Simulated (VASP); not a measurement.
Level of theory: LDA (Ceperley-Alder, Perdew-Zunger), VASP's LDA PAW potentials (set 64) (plane waves; VASP).

The input files of a VASP run:

INCAR:
```
SYSTEM = Sr4P2O
PREC = Accurate; ENCUT = 400; LREAL = .False.
LASPH = .True.
EDIFF = 1E-6; NELM = 100; ALGO = Normal
LMAXMIX = 4
ISMEAR = -1; SIGMA = 0.01
ISIF = 2
LWAVE = .False.; LCHARG = .False.
```

File POSCAR:
```
Sr4P2O
1
   -2.4480510000     2.4480510000     8.1336510000
    2.4480510000    -2.4480510000     8.1336510000
    2.4480510000     2.4480510000    -8.1336510000
Sr P O
4 2 1
Direct
  0.6750600000   0.6750600000   0.0000000000
  0.3249400000   0.3249400000   0.0000000000
  0.5000000000   0.0000000000   0.5000000000
  0.0000000000   0.5000000000   0.5000000000
  0.8649400000   0.8649400000   0.0000000000
  0.1350600000   0.1350600000   0.0000000000
  0.5000000000   0.5000000000   0.0000000000
```

### KPOINTS
```
Automatic mesh
0
Gamma
5 5 5
0 0 0
```

POTCAR, in this order: Sr_sv P O (LDA.64 set). Program: vasp_std.

At this cut-off the stress carries a Pulay error, which pulls relaxed volumes low.

Q: What does the run give for the energy per atom (σ→0), pressure, largest force?

A: 
| Item | Result |
|---|---|
| energy per atom (σ→0) | -5.210 eV/atom |
| pressure | -5.73 GPa |
| largest force | 0.00307 Ry/bohr |

File OSZICAR:
```
...
DAV:   9    -0.364730753939E+02   -0.61134E-03   -0.74477E-02  1672   0.113E+00    0.780E-01
DAV:  10    -0.364733008029E+02   -0.22541E-03   -0.18047E-02  1512   0.522E-01    0.216E-01
DAV:  11    -0.364729668073E+02    0.33400E-03   -0.28435E-03  1535   0.216E-01    0.641E-02
DAV:  12    -0.364730053850E+02   -0.38578E-04   -0.34525E-04  1696   0.666E-02    0.289E-02
DAV:  13    -0.364730083018E+02   -0.29168E-05   -0.56199E-05  1735   0.304E-02    0.181E-02
DAV:  14    -0.364730071003E+02    0.12014E-05   -0.23820E-05  1400   0.184E-02    0.437E-03
DAV:  15    -0.364730070546E+02    0.45664E-07   -0.18493E-06  1208   0.582E-03
   1 F= -.36473007E+02 E0= -.36473007E+02  d E =-.159317E-15
```

The structure comes from a computed database's Sr4P2O entry; how it stands against other phases isn't given here. The cell was not relaxed at this level.
